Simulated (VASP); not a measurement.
Write the native input for VASP 6.6.1 that does the following.

```yaml
Task: single point
Functional: LDA
Potentials_or_basis: VASP PAW LDA potentials, release 64 (Si, P)
Cutoff: 520 eV
k_mesh: 1 × 1 × 1
Occupations: gaussian, width 0.02 eV
Spin: collinear spin
Dipole_correction: no
Further_INCAR_settings: LREAL = Auto; ALGO = Normal; EDIFF = 1e-06; NBANDS = 168
```

The structure of Si62P (a cell with a defect) lies in POSCAR:

```
Si62P
1.0
   10.8600000000      0.0000000000      0.0000000000
    0.0000000000     10.8600000000      0.0000000000
    0.0000000000      0.0000000000     10.8600000000
Si P
62 1
Direct
    0.4990249540      0.0066143646     -0.0009750460
    0.7433856354      0.2509750460     -0.0009750460
    0.8713593923      0.3708305709      0.1263764273
    0.8736911602      0.1157741252      0.3736911602
   -0.0024604052      0.0001220074      0.0043133517
    0.1258051565      0.1247229282      0.1252770718
    0.2483571823      0.2508789134     -0.0008789134
    0.3740312155      0.3759687845      0.1232052486
    0.4991210866      0.5016428177     -0.0008789134
    0.6252770718      0.6241948435      0.1252770718
    0.7498779926      0.7524604052      0.0043133517
    0.8736911602      0.8763088398      0.1342258748
    0.2504457643      0.0000061694      0.2499938306
    0.3791694291      0.1236235727      0.3713593923
    0.4990249540      0.2509750460      0.2433856354
    0.6263764273      0.3708305709      0.3713593923
    0.7499938306      0.4995542357      0.2499938306
    0.8762686004      0.6225886740      0.3762686004
    0.5043133517      0.0001220074      0.4975395948
    0.6252770718      0.1247229282      0.6258051565
    0.7498779926      0.2456866483      0.4975395948
    0.8735320442      0.3731741252      0.6245446593
    0.7499938306      0.0000061694      0.7504457643
    0.8713593923      0.1236235727      0.8791694291
   -0.0024809392      0.4987929098      0.0001032228
    0.1245594843      0.6254405157      0.1245913444
    0.2512070902      0.7524809392      0.0001032228
    0.3791694291      0.8786406077      0.1263764273
   -0.0024604052      0.2456866483      0.2498779926
    0.1245446593      0.3731741252      0.3735320442
    0.2488392265      0.5011607735      0.2491526703
    0.3768258748      0.6254553407      0.3735320442
    0.5043133517      0.7524604052      0.2498779926
    0.6342258748      0.8763088398      0.3736911602
    0.0010305709     -0.0026790055      0.5010305709
    0.1245594843      0.1254086556      0.6245594843
    0.2512070902      0.2498967772      0.4975190608
    0.3745121547      0.3754878453      0.6234471455
    0.5001032228      0.4987929098      0.4975190608
    0.6245913444      0.6254405157      0.6245594843
    0.7526790055      0.7489694291      0.5010305709
    0.8762686004      0.8737313996      0.6274113260
    0.2488392265      0.0008473297      0.7488392265
    0.3740312155      0.1267947514      0.8740312155
    0.4991210866      0.2508789134      0.7483571823
    0.6232052486      0.3759687845      0.8740312155
    0.7491526703      0.5011607735      0.7488392265
    0.8735320442      0.6254553407      0.8768258748
    0.0010305709      0.7489694291      0.2526790055
    0.1274113260      0.8737313996      0.3762686004
    0.0006683241      0.4979398711      0.5006683241
    0.1251086556      0.6248913444      0.6251086556
    0.2520601289      0.7493316759      0.5006683241
    0.3768258748      0.8764679558      0.6245446593
   -0.0024809392      0.2498967772      0.7512070902
    0.1234471455      0.3754878453      0.8745121547
    0.2492376611      0.5007623389      0.7492376611
    0.3745121547      0.6265528545      0.8745121547
    0.5001032228      0.7524809392      0.7512070902
    0.6263764273      0.8786406077      0.8791694291
    0.0006683241      0.7493316759      0.7520601289
    0.1245446593      0.8764679558      0.8768258748
    0.7471154696      0.0028845304      0.2471154696
```

These files were run (other wordings do the same):

INCAR

```
PREC = Accurate
ENCUT = 520
EDIFF = 1E-6
ISMEAR = 0
SIGMA = 0.02
LREAL = Auto
LASPH = True
NELM = 150
ALGO = Normal
ISIF = 2
LWAVE = False
LCHARG = False
ISPIN = 2
MAGMOM = 0 0 0 0 0 0 0 0 0 0 0 0 0 0 0 0 0 0 0 0 0 0 0 0 0 0 0 0 0 0 0 0 0 0.11 0 0 0 0 0 0 0 0 0 0 0 0 0 0 0 0 0 0 0 0 0 0 0 0 0 0 0 0 0
LORBIT = 11
GGA = CA
NBANDS = 168
LUSENCCL = False
```

KPOINTS

```
regular mesh
0
Gamma
  1 1 1
```

Potentials or basis: VASP PAW LDA potentials, release 64 (Si, P).

The run is started by

```console
$ cat potpaw_LDA.64/Si/POTCAR potpaw_LDA.64/P/POTCAR > POTCAR
$ mpirun -np 1 vasp_gam > vasp.out
```

It gave:

* Pressure: -1.4 GPa
* Largest force: 0.015 eV/Å
* Band gap on the k mesh: zero (filled and empty bands touch)
* Net moment: 1.00 μB per cell
* Site moments: Si +0.04, +0.01, +0.00, -0.00 (each value once); P +0.00 μB
* Valence electrons inside the program's atomic spheres: Si 1.66, 1.70, 1.68, 1.71, 1.72 (each value once); P 2.52

Caveat: the k points lie up to 0.58 Å⁻¹ apart.

It took 59 s on 1 × NVIDIA H100 80GB with 1 thread of AMD EPYC 7R13 Processor (Zen 3), with other jobs on the host, peak memory 1.9 GiB.
